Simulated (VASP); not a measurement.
Method: PBE GGA with D3 dispersion (Becke-Johnson damping), VASP's PBE PAW potentials (set 64) (plane waves; VASP).

The input files of a VASP run:

KPOINTS_OPT:
```
k-points along high-symmetry lines
15
Line-mode
Reciprocal
  0.000000   0.000000   0.000000 ! GAMMA
  0.500000   0.000000   0.000000 ! M

  0.500000   0.000000   0.000000 ! M
  0.333333   0.333333   0.000000 ! K

  0.333333   0.333333   0.000000 ! K
  0.000000   0.000000   0.000000 ! GAMMA
```

**POSCAR**
```
BN bilayer
1
    2.5081852171     0.0000000000     0.0000000000
   -1.2540926086     2.1721525088     0.0000000000
    0.0000000000     0.0000000000    19.2655447973
B N
2 2
Direct
  0.6666670000   0.3333330000   0.4139105422
  0.3333330000   0.6666670000   0.5860894578
  0.3333330000   0.6666670000   0.4137975857
  0.6666670000   0.3333330000   0.5862024143
```

**KPOINTS**
```
K-points
0
Gamma
 12 12 1
0 0 0
```

### INCAR
```
! general
SYSTEM = BN bilayer
PREC   = Accurate
ENCUT  = 520
LREAL  = .False.
LASPH  = .True.
ISYM   = 0

! electronic loop
EDIFF  = 1E-6
NELM   = 100
ALGO   = Normal

! smearing
ISMEAR = 0
SIGMA  = 0.05

! functional
GGA    = PE
IVDW   = 12

! ions
ISIF   = 2

! output
LWAVE  = .False.
LCHARG = .False.
LORBIT = 11
LVHAR  = .True.

! other
LDIPOL = .True.
IDIPOL = 3
DIPOL  = 0.5 0.5 0.5
EFIELD = 0.2
```

POTCAR, in this order: B N (PBE.64 set). Program: vasp_std.

The resulting files:

### OSZICAR
```
       N       E                     dE             d eps       ncg     rms          rms(c)
DAV:   1     0.127467224121E+03    0.12747E+03   -0.67786E+03  1784   0.106E+03
DAV:   2    -0.239926689442E+02   -0.15146E+03   -0.13757E+03  2996   0.240E+02
DAV:   3    -0.385019956148E+02   -0.14509E+02   -0.14390E+02  2268   0.914E+01
DAV:   4    -0.388589937690E+02   -0.35700E+00   -0.35635E+00  2288   0.172E+01
DAV:   5    -0.388679648515E+02   -0.89711E-02   -0.89686E-02  2316   0.244E+00    0.113E+01
DAV:   6    -0.356316040904E+02    0.32364E+01   -0.82021E+00  2180   0.232E+01    0.507E+00
DAV:   7    -0.353248414047E+02    0.30676E+00   -0.64965E-01  2316   0.636E+00    0.315E+00
DAV:   8    -0.351922429481E+02    0.13260E+00   -0.38434E-01  2232   0.464E+00    0.555E-01
DAV:   9    -0.351852426658E+02    0.70003E-02   -0.24627E-02  2244   0.134E+00    0.201E-01
DAV:  10    -0.351808621599E+02    0.43805E-02   -0.31524E-03  2304   0.450E-01    0.825E-02
DAV:  11    -0.351791438384E+02    0.17183E-02   -0.10528E-03  2344   0.266E-01    0.526E-02
DAV:  12    -0.351791489284E+02   -0.50899E-05   -0.13832E-03  2300   0.232E-01    0.303E-02
DAV:  13    -0.351795948690E+02   -0.44594E-03   -0.21269E-04  2184   0.113E-01    0.201E-02
DAV:  14    -0.351799079140E+02   -0.31304E-03   -0.65641E-05  2220   0.633E-02    0.608E-03
DAV:  15    -0.351800434851E+02   -0.13557E-03   -0.10778E-05  2188   0.230E-02    0.420E-03
DAV:  16    -0.351802191241E+02   -0.17564E-03   -0.23163E-05  2136   0.218E-02    0.209E-03
DAV:  17    -0.351802715015E+02   -0.52377E-04   -0.37509E-06  2316   0.101E-02    0.209E-03
DAV:  18    -0.351803090058E+02   -0.37504E-04   -0.15346E-06  2044   0.643E-03    0.639E-04
DAV:  19    -0.351803174490E+02   -0.84432E-05   -0.17933E-07  1704   0.289E-03    0.635E-04
DAV:  20    -0.351803206862E+02   -0.32372E-05   -0.80779E-08  1628   0.168E-03    0.279E-04
DAV:  21    -0.351803210001E+02   -0.31399E-06   -0.16593E-08  1516   0.886E-04
   1 F= -.35605144E+02 E0= -.35605144E+02  d E =-.513584E-14
       N       E                     dE             ncg
```

File OUTCAR:
```
------------------------ aborting loop because EDIFF is reached ----------------------------------------
 Edisp (eV)   -0.42482
  FORCE on cell =-STRESS in cart. coord.  units (eV):
  Direction    XX          YY          ZZ          XY          YZ          ZX
  --------------------------------------------------------------------------------------
  Total      -0.00282    -0.00278    -0.00708     0.00006     0.00000    -0.00000
  in kB      -0.04308    -0.04249    -0.10802     0.00092     0.00000    -0.00001
  external pressure =       -0.06 kB  Pullay stress =        0.00 kB
  volume of cell :      104.96
      direct lattice vectors                 reciprocal lattice vectors
     2.508185217  0.000000000  0.000000000     0.398694639  0.230186416  0.000000000
    -1.254092609  2.172152509  0.000000000     0.000000000  0.460372831  0.000000000
     0.000000000  0.000000000 19.265544797     0.000000000  0.000000000  0.051906137
  FREE ENERGIE OF THE ION-ELECTRON SYSTEM (eV)
  ---------------------------------------------------
  free  energy   TOTEN  =       -35.6051443440 eV

  energy  without entropy=      -35.6051443440  energy(sigma->0) =      -35.60514434

 total charge

# of ion       s       p       d       tot
------------------------------------------
    1        0.742   1.420   0.000   2.162
    2        0.742   1.420   0.000   2.162
    3        1.225   2.793   0.000   4.017
    4        1.225   2.793   0.000   4.017
--------------------------------------------------
tot          3.934   8.425   0.000  12.359
```
(Selected blocks of OUTCAR.)

The cell holds a wide vacuum, so values per volume refer to the whole cell. The sign of EFIELD follows VASP, where electrons move along the field's direction.

The cell is a sheet with vacuum, built from a generated structure.
